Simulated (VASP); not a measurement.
# EuAg2 (P6/mmm) in VASP: a series of runs

The runs below take EuAg2 through single point, relaxation of shape and atoms at fixed volume, with PBEsol.

Everything below comes from runs of VASP 6.6.1. Logs are shortened: lines on timing, memory, paths and dates and some standing lists are left out, and cuts for length are marked.

## 1. Starting point

It takes space group P6/mmm (No. 191, hexagonal). Conventional cell: a = 4.705 Å, b = 4.705 Å, c = 3.657 Å, α = 90.00°, β = 90.00°, γ = 120.00°. Eu (site symmetry 6/mmm) has 12 Ag at 3.27 Å and 2 Eu at 3.66 Å as nearest neighbours. Ag (site symmetry -6m2) is surrounded by 3 Ag at 2.72 Å.

The cell comes from a database or a generator and needn't be the stable form of this composition.

## 2. Single point, PBEsol, collinear spin, typed start

INCAR

```
SYSTEM = EuAg2
ALGO = Normal
EDIFF = 1E-6
ENCUT = 520
GGA = PS
ISIF = 2
ISMEAR = 0
ISPIN = 2
LASPH = .True.
LCHARG = .True.
LELF = .True.
LMAXMIX = 6
LORBIT = 11
LREAL = .False.
LVHAR = .True.
LWAVE = .False.
MAGMOM = 7.44 0 0
NBANDS = 30
NELM = 150
PREC = Accurate
SIGMA = 0.05
```

KPOINTS

```
k-points
0
Gamma
  8 8 8
  0 0 0
```

POSCAR

```
EuAg2
1.0
    4.7047128049      0.0000000000      0.0000000000
   -2.3523564024      4.0744008066      0.0000000000
    0.0000000000      0.0000000000      3.6574033883
Eu Ag
1 2
Direct
    0.0000000000      0.0000000000      0.0000000000
    0.3333333333      0.6666666667      0.5000000000
    0.6666666667      0.3333333333      0.5000000000
```

Potentials or basis: VASP PAW PBE potentials, release 64 (Eu, Ag).

Started as:

```
> cat potpaw_PBE.64/Eu/POTCAR potpaw_PBE.64/Ag/POTCAR > POTCAR
> mpirun -np 1 vasp_std > vasp.out
```

OUTCAR:

```text
SYSTEM = EuAg2
   EDIFF = 1E-6
   ENCUT = 520
   GGA = PS
   ISIF = 2
   ISMEAR = 0
   ISPIN = 2
   LASPH = .True.
   LORBIT = 11
   LREAL = .False.
   NELM = 150
   PREC = Accurate

 ion  position               nearest neighbor table
   1  0.000  0.000  0.000-   2 3.27   3 3.27   2 3.27   3 3.27   3 3.27   3 3.27   2 3.27   2 3.27
                             3 3.27   3 3.27   2 3.27   2 3.27
   2  0.333  0.667  0.500-   3 2.72   3 2.72   3 2.72   1 3.27   1 3.27   1 3.27   1 3.27   1 3.27
                             1 3.27
   3  0.667  0.333  0.500-   2 2.72   2 2.72   2 2.72   1 3.27   1 3.27   1 3.27   1 3.27   1 3.27
                             1 3.27

  LATTYP: Found a hexagonal cell.
 ALAT       =     4.7047128049
 C/A-ratio  =     0.7773914243

  Lattice vectors:

 A1 = (   4.7047128049,   0.0000000000,   0.0000000000)
 A2 = (  -2.3523564024,   4.0744008066,   0.0000000000)
 A3 = (   0.0000000000,   0.0000000000,   3.6574033883)

Analysis of symmetry for initial positions (statically):
=====================================================================
 Subroutine PRICEL returns:
 Original cell was already a primitive cell.

 Routine SETGRP: Setting up the symmetry group for a
 hexagonal supercell.

 Subroutine GETGRP returns: Found 24 space group operations
 (whereof 24 operations were pure point group operations)
 out of a pool of 24 trial point group operations.

The static configuration has the point symmetry D_6h.

Analysis of symmetry for dynamics (positions and initial velocities):
=====================================================================
 Subroutine PRICEL returns:
 Original cell was already a primitive cell.

 Routine SETGRP: Setting up the symmetry group for a
 hexagonal supercell.

 Subroutine GETGRP returns: Found 24 space group operations
 (whereof 24 operations were pure point group operations)
 out of a pool of 24 trial point group operations.

The dynamic configuration has the point symmetry D_6h.

Analysis of structural, dynamic, and magnetic symmetry:
=====================================================================
 Subroutine PRICEL returns:
 Original cell was already a primitive cell.

 Routine SETGRP: Setting up the symmetry group for a
 hexagonal supercell.

 Subroutine GETGRP returns: Found 24 space group operations
 (whereof 24 operations were pure point group operations)
 out of a pool of 24 trial point group operations.

[... 123 lines left out ...]
  volume/ion in A,a.u.               =      23.37       157.70
  Fermi-wavevector in a.u.,A,eV,Ry     =   1.346397  2.544321 24.664434  1.812785
  Thomas-Fermi vector in A             =   2.474232
   LORBIT       =     11    0 simple, 1 ext, 2 COOP (PROOUT), +10 PAW based schemes
   GGA     = PS    functional components
   LHFCALC =     F    Hartree Fock is set to
   AEXX    =    0.0000 exact exchange contribution
   IVDW    =     0    specifies the selected vdW correction
   LEPSILON=     F    determine dielectric tensor
   LRPA    =     F    only Hartree local field effects (RPA)
 spin polarized calculation
 Gauss-broadening in eV      SIGMA  =   0.05
  energy-cutoff  :      520.00
  volume of cell :       70.11
 maximum number of plane-waves:      1922
 NGX is ok and might be reduce to    36
   NGX = 17   NGY = 17   NGZ = 13

 number of electron      39.0000007 magnetization       6.9627115

 Free energy of the ion-electron system (eV)
  ---------------------------------------------------
  ext. energy  EPLUGINS =         0.00000000
  ---------------------------------------------------
  free energy    TOTEN  =       -19.12316337 eV

  energy without entropy =      -19.12189473  energy(sigma->0) =      -19.12252905

 E-fermi :   5.3169     XC(G=0): -10.9751

 val. band max:        5.2942065085   @ k =   0.1250   0.1250   0.1250
 cond. band min:       5.3394532816   @ k =   0.2500   0.2500   0.2500
 fundamental gap:      0.0452467731
 Fermi energy:         5.3168835725

 spin component 1

 k-point     1 :       0.0000    0.0000    0.0000
  band No.  band energies     occupation
      1     -36.0214      1.00000
      2     -14.7575      1.00000
      3     -14.7575      1.00000
      4     -14.6213      1.00000
      5      -1.2140      1.00000
      6      -0.1384      1.00000
[... 781 lines left out ...]
     29      11.1512      0.00000
     30      11.5808      0.00000

 [... further k-points ...]

 spin component 2

 k-point     1 :       0.0000    0.0000    0.0000
  band No.  band energies     occupation
      1     -32.9861      1.00000
      2     -12.5508      1.00000
      3     -12.5508      1.00000
      4     -12.3694      1.00000
      5      -1.0030      1.00000
      6      -0.0792      1.00000
[... 781 lines left out ...]
     29      11.8649      0.00000
     30      12.4333      0.00000

 [... further k-points ...]
[... 5 lines left out ...]
  --------------------------------------------------------------------------------------
  -------------------------------------------------------------------------------------
  Total       -0.1070946     -0.1070946     -0.1029447     -0.0000000      0.0000000      0.0000000
  in kB       -2.4474204     -2.4474204     -2.3525831     -0.0000000      0.0000000      0.0000000
  external PRESSURE =      -2.4158080 kB  Pullay stress =       0.0000000 kB

 VOLUME and BASIS-vectors are now :
 -----------------------------------------------------------------------------
  energy-cutoff  :      520.00
  volume of cell :       70.11
      direct lattice vectors                 reciprocal lattice vectors
     4.704712805  0.000000000  0.000000000     0.212552826  0.122717431  0.000000000
    -2.352356402  4.074400807  0.000000000     0.000000000  0.245434862  0.000000000
     0.000000000  0.000000000  3.657403388     0.000000000  0.000000000  0.273418022

 POSITION                                       TOTAL-FORCE (eV/Angst)
 -----------------------------------------------------------------------------------
      0.00000      0.00000      0.00000         0.000000      0.000000     -0.000000
     -0.00000      2.71627      1.82870        -0.000000     -0.000000      0.000000
      2.35236      1.35813      1.82870         0.000000      0.000000     -0.000000
 -----------------------------------------------------------------------------------
    total drift:                                0.000000     -0.000000     -0.000000

  FREE ENERGIE OF THE ION-ELECTRON SYSTEM (eV)
  ---------------------------------------------------
  free  energy   TOTEN  =       -19.1231633689 eV

  energy  without entropy=      -19.1218947348  energy(sigma->0) =      -19.12252905

 total charge

# of ion       s       p       d       f       tot
--------------------------------------------------
    1        2.052   5.708   0.321   6.598  14.679
    2        0.553   0.259   9.108   0.000   9.920
    3        0.553   0.259   9.108   0.000   9.920
--------------------------------------------------
tot          3.159   6.226  18.537   6.598  34.519

 magnetization (x)

# of ion       s       p       d       f       tot
--------------------------------------------------
    1       -0.005  -0.094   0.074   6.576   6.551
    2       -0.010   0.020  -0.010   0.000   0.000
    3       -0.010   0.020  -0.010   0.000   0.000
--------------------------------------------------
tot         -0.025  -0.054   0.055   6.576   6.552
```

Wall time 3 min (1 thread of Intel Xeon 6975P-C (Granite Rapids), shared host); peak memory 0.34 GiB.

What came out:

```
Free energy                                           : -19.1232 eV
Pressure                                              : -0.2 GPa
Band gap on the k mesh                                : none (metal or under the smearing width)
Net moment                                            : 6.96 μB per cell
Site moments                                          : Eu +6.55; Ag +0.00 μB
Valence electrons inside the program's atomic spheres : Eu 14.68; Ag 9.92
```

Levels at points of the mesh, in eV from the Fermi level:
Spin up:
```
           k point  band 21  band 22  band 23  band 24  band 25  band 26
(0.00, 0.00, 0.00)    -0.20    -0.20     0.43     0.43     0.81     4.42
(0.50, 0.00, 0.00)    -0.23    -0.22    -0.20     0.84     1.56     3.00
(0.00, 0.00, 0.50)    -0.21    -0.21    -0.20     2.30     2.30     3.29
(0.50, 0.00, 0.50)    -0.23    -0.21    -0.20     0.09     0.16     0.90
```
Spin down:
```csv
k point,band 13,band 14,band 15,band 16,band 17,band 18,band 19,band 20
"(0.00, 0.00, 0.00)",-4.34,-4.08,-4.08,0.89,0.89,1.61,3.55,4.10
"(0.50, 0.00, 0.00)",-3.89,-3.80,-3.40,-2.37,1.52,1.56,3.72,4.00
"(0.00, 0.00, 0.50)",-4.09,-3.67,-2.27,-2.18,2.98,2.98,3.58,3.58
"(0.50, 0.00, 0.50)",-3.74,-3.57,-2.05,-0.27,0.23,0.56,0.99,4.19
```

Caveat: the PAW data sets were made with another functional, which shifts forces and pressure a little; spin-orbit coupling is left out, which moves the levels of the heavy elements; without U or exact exchange the f levels are misplaced, which can shift volumes.

## 3. Single point, PBEsol, collinear spin, typed start

This run uses another cell than the first one, of 24.30 Å³/atom, 1.040 times its volume.

INCAR

```
  PREC = Accurate
  ENCUT = 520
  EDIFF = 1E-6
  ISMEAR = 0
  SIGMA = 0.05
  LREAL = F
  LASPH = T
  NELM = 150
  ALGO = Normal
  ISIF = 2
  LWAVE = F
  LCHARG = F
  ISPIN = 2
  MAGMOM = 7.45 0 0
  LORBIT = 11
  LMAXMIX = 6
  GGA = PS
  NBANDS = 30
```

KPOINTS

```
Automatic mesh
0
Gamma
  8 8 8
```

POSCAR

```
EuAg2
1.0
    4.7235923334      0.0000000000      0.0000000000
   -2.3617961667      4.0907509578      0.0000000000
    0.0000000000      0.0000000000      3.7733545927
Eu Ag
1 2
Direct
    0.0000000000      0.0000000000      0.0000000000
    0.3333333333      0.6666666667      0.5000000000
    0.6666666667      0.3333333333      0.5000000000
```

Potentials or basis: VASP PAW PBE potentials, release 64 (Eu, Ag).

Started as:

```
> cat potpaw_PBE.64/Eu/POTCAR potpaw_PBE.64/Ag/POTCAR > POTCAR
> mpirun -np 1 vasp_std > vasp.out
```

Run time: 2.6 min. Hardware: 1 thread of Intel Xeon 6975P-C (Granite Rapids), shared host; peak memory 0.35 GiB.

The run converged. Its results:

* Free energy: -19.1068 eV
* Pressure: -1.8 GPa
* Band gap on the k mesh: none (metal or under the smearing width)
* Net moment: 6.97 μB per cell
* Site moments: Eu +6.56; Ag -0.00 μB
* Valence electrons inside the program's atomic spheres: Eu 14.66; Ag 9.90

Levels at points of the mesh, in eV from the Fermi level:
Spin up:
| k point | band 19 | band 20 | band 21 | band 22 | band 23 | band 24 | band 25 | band 26 | band 27 | band 28 |
| --- | --- | --- | --- | --- | --- | --- | --- | --- | --- | --- |
| (0.00, 0.00, 0.00) | -0.27 | -0.20 | -0.20 | -0.20 | 0.54 | 0.54 | 0.91 | 4.21 | 4.21 | 4.65 |
| (0.50, 0.00, 0.00) | -0.26 | -0.25 | -0.23 | -0.22 | -0.20 | 0.92 | 1.56 | 2.72 | 3.24 | 3.43 |
| (0.00, 0.00, 0.50) | -0.31 | -0.30 | -0.21 | -0.21 | -0.20 | 2.33 | 2.33 | 3.13 | 3.13 | 5.06 |
| (0.50, 0.00, 0.50) | -0.24 | -0.24 | -0.21 | -0.20 | -0.14 | 0.01 | 0.13 | 0.82 | 4.01 | 4.19 |
Spin down:
```csv
k point,band 12,band 13,band 14,band 15,band 16,band 17,band 18,band 19,band 20,band 21
"(0.00, 0.00, 0.00)",-4.63,-4.26,-4.06,-4.06,1.01,1.01,1.67,3.58,3.99,4.23
"(0.50, 0.00, 0.00)",-4.24,-3.87,-3.75,-3.32,-2.36,1.56,1.56,3.41,4.05,4.21
"(0.00, 0.00, 0.50)",-4.05,-4.05,-3.70,-2.48,-2.17,3.00,3.00,3.60,3.60,3.88
"(0.50, 0.00, 0.50)",-3.97,-3.70,-3.59,-2.11,-0.46,0.31,0.53,0.94,4.18,4.35
```

Caveat: the PAW data sets were made with another functional, which shifts forces and pressure a little; spin-orbit coupling is left out, which moves the levels of the heavy elements; without U or exact exchange the f levels are misplaced, which can shift volumes. The state reached can hang on the start; a lower one may exist.

## 4. Relaxation of shape and atoms at fixed volume, PBEsol, collinear spin, typed start

This run uses another cell than the first one, of 24.30 Å³/atom, 1.040 times its volume.

INCAR

```
PREC = Accurate
ENCUT = 600
EDIFF = 1E-7
ISMEAR = 0
SIGMA = 0.05
LREAL = False
LASPH = True
NELM = 150
ALGO = Normal
ISIF = 4
LWAVE = False
LCHARG = False
ISPIN = 2
MAGMOM = 7.45 0 0
LORBIT = 11
LMAXMIX = 6
GGA = PS
IBRION = 2
NSW = 60
EDIFFG = -0.01
```

KPOINTS is that of step 3.

POSCAR

```
EuAg2
1.0
    4.7455875417      0.0000000000      0.0000000000
   -2.3727937709      4.1097993670      0.0000000000
    0.0000000000      0.0000000000      3.7384575932
Eu Ag
1 2
Direct
    0.0000000000      0.0000000000      0.0000000000
    0.3333333333      0.6666666667      0.5000000000
    0.6666666667      0.3333333333      0.5000000000
```

Started as:

```
> cat potpaw_PBE.64/Eu/POTCAR potpaw_PBE.64/Ag/POTCAR > POTCAR
> mpirun -np 1 vasp_std > vasp.out
```

It took 12 min on 1 thread of Intel Xeon Platinum 8259CL at 2.50GHz (Skylake/Cascade Lake), shared host; peak memory 0.4 GiB.

It converged, with:

```yaml
Free_energy: -19.1080 eV
Energy_gained_by_relaxing: 0.4 meV/atom
Ionic_steps: 3
Pressure_after_relaxing: -1.7 GPa
Band_gap_on_the_k_mesh: none (metal or under the smearing width)
Net_moment: 6.97 μB per cell
Site_moments: Eu +6.56; Ag -0.00 μB
Valence_electrons_inside_the_program's_atomic_spheres: Eu 14.66; Ag 9.90
```

The path:
| step | energy change (eV) | largest force (eV/Å) | pressure (GPa) | volume (Å³) |
| --- | --- | --- | --- | --- |
| 1 | 0.0000 | 0.0000 | -2.02 | 72.91 |
| 2 | -0.0007 | 0.0000 | -1.93 | 72.91 |
| 3 | -0.0013 | 0.0000 | -1.74 | 72.91 |

Final structure:
```
Eu Ag
1.0
     4.72319    0.00000    0.00000
    -2.36160    4.09040    0.00000
     0.00000    0.00000    3.77400
Eu Ag
1 2
Direct
  0.00000 0.00000 0.00000
  0.33333 0.66667 0.50000
  0.66667 0.33333 0.50000
```

Levels at points of the mesh, in eV from the Fermi level:
Spin up:
```csv
k point,band 19,band 20,band 21,band 22,band 23,band 24,band 25,band 26,band 27
"(0.00, 0.00, 0.00)",-0.27,-0.21,-0.21,-0.21,0.54,0.54,0.92,4.21,4.21
"(0.50, 0.00, 0.00)",-0.27,-0.26,-0.23,-0.22,-0.21,0.92,1.56,2.72,3.24
"(0.00, 0.00, 0.50)",-0.31,-0.31,-0.21,-0.21,-0.20,2.33,2.33,3.13,3.13
"(0.50, 0.00, 0.50)",-0.24,-0.24,-0.22,-0.21,-0.13,0.01,0.13,0.82,4.01
```
Spin down:
| k point | band 12 | band 13 | band 14 | band 15 | band 16 | band 17 | band 18 | band 19 | band 20 | band 21 |
| --- | --- | --- | --- | --- | --- | --- | --- | --- | --- | --- |
| (0.00, 0.00, 0.00) | -4.63 | -4.26 | -4.06 | -4.06 | 1.01 | 1.01 | 1.67 | 3.58 | 3.98 | 4.23 |
| (0.50, 0.00, 0.00) | -4.24 | -3.87 | -3.75 | -3.32 | -2.36 | 1.56 | 1.56 | 3.41 | 4.05 | 4.21 |
| (0.00, 0.00, 0.50) | -4.05 | -4.05 | -3.70 | -2.48 | -2.17 | 3.01 | 3.01 | 3.60 | 3.60 | 3.88 |
| (0.50, 0.00, 0.50) | -3.97 | -3.70 | -3.59 | -2.10 | -0.46 | 0.31 | 0.53 | 0.95 | 4.18 | 4.35 |

Caveat: the PAW data sets were made with another functional, which shifts forces and pressure a little; spin-orbit coupling is left out, which moves the levels of the heavy elements; without U or exact exchange the f levels are misplaced, which can shift volumes. The state reached can hang on the start; a lower one may exist.

## 5. The runs side by side

| task | cell | cutoff (eV) | gap on the mesh (eV) | pressure (GPa) | moment (μB) |
| --- | --- | --- | --- | --- | --- |
| single point | P6/mmm, 23.37 Å³/atom | 520 | none | -0.2 | 6.96 |
| single point | P6/mmm, 24.3 Å³/atom | 520 | none | -1.8 | 6.97 |
| relaxation of shape and atoms at fixed volume | relaxed at fixed volume | 600 | none | -1.7 | 6.97 |

Alike in all rows: level PBEsol; potentials or basis VASP PAW PBE potentials, release 64 (Eu, Ag); spin collinear, typed start; k mesh 8 × 8 × 8; smearing gaussian 0.05 eV.

Caveats: the PAW data sets were made with another functional, which shifts forces and pressure a little; spin-orbit coupling is left out, which moves the levels of the heavy elements; without U or exact exchange the f levels are misplaced, which can shift volumes.

Absolute energies hang on the potentials; compare differences alone.
